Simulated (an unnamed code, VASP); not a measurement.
# Ge (germanene, 1 layer) in two plane-wave programs, part 2 of 2

One calculation is typed for both programs; each brings its own data sets. How far apart do they land? Of the first pair: The structure shown is the start of the unnamed-code relaxation below; VASP solves that cell, so the two are compared at the walk's first step.

VASP 6.6.1 and the unnamed code.

So far: The structure; the unnamed code: relaxation, PBE; VASP: single point, PBE, start cell, pair 1.

## (3) VASP: single point, PBE, start cell, pair 1 (continued)

Level of this step: PBE; plane waves and PAW (Ge_d) (VASP).

Numbers of over 12 decimals in the logs are rounded to 6 here.

Parts of OUTCAR (step 3):

```text
ion  position               nearest neighbor table
   1  0.667  0.333  0.480-   2 2.44   2 2.44   2 2.44
   2  0.333  0.667  0.520-   1 2.44   1 2.44   1 2.44

  LATTYP: Found a hexagonal cell.
 ALAT       =     4.0600000000
 C/A-ratio  =     4.3571428571

 Subroutine GETGRP returns: Found 12 space group operations
 (whereof 12 operations were pure point group operations)

The static configuration has the point symmetry D_3d.

 Found     19 irreducible k-points:

   k-points           NKPTS =     19   k-points in BZ     NKDIM =     19   number of bands    NBANDS=     20

   dimension x,y,z NGX =    28 NGY =   28 NGZ =  120
   dimension x,y,z NGXF=    56 NGYF=   56 NGZF=  240

   ENCUT  =  410.0 eV  30.13 Ry    5.49 a.u.   6.70  6.70 29.21*2*pi/ulx,y,z

   NELECT =      28.0000    total number of electrons

 k-points in reciprocal lattice and weights: Automatic mesh
   0.00000000  0.00000000  0.00000000       0.007
   0.08333333 -0.00000000  0.00000000       0.042
   0.16666667 -0.00000000  0.00000000       0.042
   0.25000000 -0.00000000  0.00000000       0.042
   0.33333333 -0.00000000  0.00000000       0.042
   0.41666667 -0.00000000  0.00000000       0.042
   0.50000000 -0.00000000  0.00000000       0.021
   0.08333333  0.08333333  0.00000000       0.042
   0.16666667  0.08333333  0.00000000       0.083
[...]
0.33333333  0.25000000  0.00000000       0.083
   0.33333333  0.33333333  0.00000000       0.014

 dipolmoment           0.000000      0.000000     -0.000000 electrons x Angstroem

 average (electrostatic) potential at core
       1 -81.8739       2 -81.8739

 E-fermi :  -2.8274

 k-point     1 :       0.0000    0.0000    0.0000
  band No.  band energies     occupation
    ...
     10     -27.0714      2.00000
     11     -14.0112      2.00000
     12      -6.3519      2.00000
     13      -3.2949      1.99983
     14      -3.2949      1.99983
     15      -2.4033      0.00041
     16      -0.5190      0.00000
     17       1.0145      0.00000
     18       1.0145      0.00000
     19       1.4913      0.00000
    ...

 k-point     2 :       0.0833   -0.0000    0.0000
  band No.  band energies     occupation
    ...
     10     -27.0636      2.00000
     11     -13.9365      2.00000
     12      -6.4195      2.00000
     13      -4.1490      2.00000
     14      -3.4494      1.99999
     15      -1.5306      0.00000
     16      -0.4862      0.00000
     17       0.9147      0.00000
     18       1.2976      0.00000
     19       1.5738      0.00000
    ...

 k-point     3 :       0.1667   -0.0000    0.0000
  band No.  band energies     occupation
    ...
     10     -27.0497      2.00000
     11     -13.7139      2.00000
     12      -6.8399      2.00000
     13      -4.8644      2.00000
     14      -3.8052      2.00000
     15      -0.9083      0.00000
     16      -0.4337      0.00000
     17       1.1491      0.00000
     18       1.8131      0.00000
     19       1.9493      0.00000
    ...

  Total       -0.3884684     -0.3884683     -0.1600474      0.0000000      0.0000000      0.0000000
  in kB       -2.4646527     -2.4646525     -1.0154267      0.0000000      0.0000000      0.0000000
  external PRESSURE =      -1.9815773 kB  Pullay stress =       0.0000000 kB

  energy-cutoff  :      410.00
  volume of cell :      252.53
      direct lattice vectors                 reciprocal lattice vectors
     4.060000000  0.000000000  0.000000000     0.246305419  0.142204505  0.000000000
    -2.030000000  3.516063000  0.000000000     0.000000000  0.284409011  0.000000000
     0.000000000  0.000000000 17.690000000     0.000000000  0.000000000  0.056529112

 POSITION                                       TOTAL-FORCE (eV/Angst)
 -----------------------------------------------------------------------------------
      2.03000      1.17202      8.50000         0.000000     -0.000000      0.059932
     -0.00000      2.34404      9.19000        -0.000000      0.000000     -0.059932
 -----------------------------------------------------------------------------------
    total drift:                                0.000000      0.000000     -0.000000

  FREE ENERGIE OF THE ION-ELECTRON SYSTEM (eV)
  ---------------------------------------------------
  free  energy   TOTEN  =        -8.0769777623 eV

  energy  without entropy=       -8.0750403175  energy(sigma->0) =       -8.07600904

 vacuum level on the upper side and lower side of the slab         1.646         1.646

 total charge
# of ion       s       p       d       tot
------------------------------------------
    1        1.184   1.122  10.003  12.309
    2        1.184   1.122  10.003  12.309
--------------------------------------------------
tot          2.368   2.245  20.005  24.618

[... 3 further parts left out ...]
```

## (4) Comparison

Known differences besides the potentials themselves: the cutoff is 420 eV in the unnamed code and 410 eV in VASP. Total energies have different zeros and are not compared.

Forces (eV/Å; atoms numbered as in POSCAR):

| atom | unnamed code x, y, z | VASP x, y, z |
| --- | --- | --- |
| Ge1 | 0.000, 0.000, 0.064 | 0.000, 0.000, 0.060 |
| Ge2 | 0.000, 0.000, -0.064 | 0.000, 0.000, -0.060 |

The forces differ by 2.6 meV/Å r.m.s., which is 7.4 % of the r.m.s. force of 0.035 eV/Å (both taken over all components). Where the cell holds vacuum, a pressure given here is an average over it and none of the material.

## (5) the unnamed code: relaxation, PBE

This run makes the geometry at which the two programs are then compared.

The structure compared here is the end of the unnamed-code relaxation.

This is the run of step 2 again, met here at its other cell.

## (6) VASP: single point, PBE, cell relaxed in part, pair 2

The same cell, functional, mesh and smearing now go to VASP, with its own data sets.

File INCAR:

```
SYSTEM = Ge
PREC = Accurate
ENCUT = 500
EDIFF = 1E-06
NELM = 120
ISMEAR = -1
SIGMA = 0.05
LREAL = .FALSE.
ALGO = Normal
GGA = PE
NBANDS = 20
LORBIT = 11
LWAVE = .FALSE.
LCHARG = .FALSE.
ISIF = 2
LDIPOL = .TRUE.
IDIPOL = 3
DIPOL = 0.5 0.5 0.5
LVHAR = .TRUE.
LASPH = .TRUE.
GGA_COMPAT = .FALSE.
NELMDL = -8
```

File POSCAR:

```
Ge
1.0
    4.0429243264      0.0000000000      0.0000000000
   -2.0214621632      3.5012751722      0.0000000000
    0.0000000000      0.0000000000     17.6900000000
Ge
2
Direct
    0.6666666667      0.3333333333      0.4808247020
    0.3333333333      0.6666666667      0.5191752980
```

File KPOINTS:

```
Automatic mesh
0
Gamma
12 12 1
0 0 0
```

Potentials, in the order of the species: Ge_d (PBE family, release 64).

On the command line:

```console
> mpirun -np 1 vasp_std
```

What it wrote:

```text
[... set-up lines as in an earlier step ...]
 entering main loop
       N       E                     dE             d eps       ncg     rms          rms(c)
DAV:   1     0.162158302890E+03    0.16216E+03   -0.14489E+04   896   0.164E+03
DAV:   2     0.115638321351E+02   -0.15059E+03   -0.14622E+03   932   0.317E+02
DAV:   3    -0.733868831960E+01   -0.18903E+02   -0.18800E+02  1020   0.125E+02
DAV:   4    -0.819521721441E+01   -0.85653E+00   -0.85583E+00   928   0.296E+01
[...]
DAV:  21    -0.807886899589E+01   -0.76455E-05   -0.38539E-07   684   0.237E-03    0.327E-04
DAV:  22    -0.807887007096E+01   -0.10751E-05   -0.37306E-08   700   0.165E-03    0.136E-04
DAV:  23    -0.807887051045E+01   -0.43949E-06   -0.16200E-08   648   0.813E-04
   1 F= -.80788705E+01 E0= -.80779029E+01  d E =-.193531E-02
```

Parts of OUTCAR (step 6):

```text
  Total       -0.0361490     -0.0361490     -0.0312956     -0.0000000     -0.0000000      0.0000000
  in kB       -0.2312901     -0.2312901     -0.2002372     -0.0000000     -0.0000000      0.0000000
  external PRESSURE =      -0.2209391 kB  Pullay stress =       0.0000000 kB

 POSITION                                       TOTAL-FORCE (eV/Angst)
 -----------------------------------------------------------------------------------
      2.02146      1.16709      8.50579         0.000000     -0.000000     -0.001949
     -0.00000      2.33418      9.18421        -0.000000      0.000000      0.001949
 -----------------------------------------------------------------------------------
    total drift:                                0.000000     -0.000000      0.000000

  FREE ENERGIE OF THE ION-ELECTRON SYSTEM (eV)
  ---------------------------------------------------
  free  energy   TOTEN  =        -8.0788705105 eV

  energy  without entropy=       -8.0769351961  energy(sigma->0) =       -8.07790285

[... 1 part as in an earlier step ...]

[... 2 further parts left out ...]
[key lines of the parts left out:]
E-fermi :  -2.8081
```

## (7) Differences

What differs besides the data sets and the points named for the pairs above, as far as they apply: the cutoff is 420 eV in the unnamed code and 500 eV in VASP; the unnamed code's pressure holds a Pulay correction, VASP's none. Total energies have different zeros and are not compared.

The two programs side by side:

| quantity | unnamed code | VASP | difference |
| --- | --- | --- | --- |
| pressure (GPa) | 0.00 | -0.02 | +0.02 |
| work function, lower of the two faces (eV) | 4.47 | 4.47 | 0.00 |
| work function, higher of the two faces (eV) | 4.47 | 4.47 | 0.00 |

The largest component of a force difference here is 2 meV/Å. Where the cell holds vacuum, a pressure given here is an average over it and none of the material.

## (8) What came out

| Quantity | Value |
| --- | --- |
| r.m.s. force difference (single point, PBE, start cell, pair 1) | 2.6 meV/Å |
| difference in work function, lower of the two faces (single point, PBE, cell relaxed in part, pair 2) | -4.0e-4 eV |

In words: The r.m.s. force difference is 2.6 meV/Å (single point, PBE, start cell, pair 1), within the 12 meV/Å picked in this series as the mark of a large difference. Such differences can come from data sets, numerical settings and the points named under the comparisons, not from the functional's error against experiment.

[Lines on the potential files, build, host, timing and source positions are cut from VASP's logs without a mark.]

[Logs are printed without paths, hosts, clocks, repeated set-up lines and the standing remarks that a program may print on its own settings, such as how far it seeks lower states.]

[Hosts, paths, dates, database ids (printed as entryN), source tags and the programs' standing remarks are cut or masked in the printed files.]

[VASP runs that did not converge can be left out without a line of their own.]
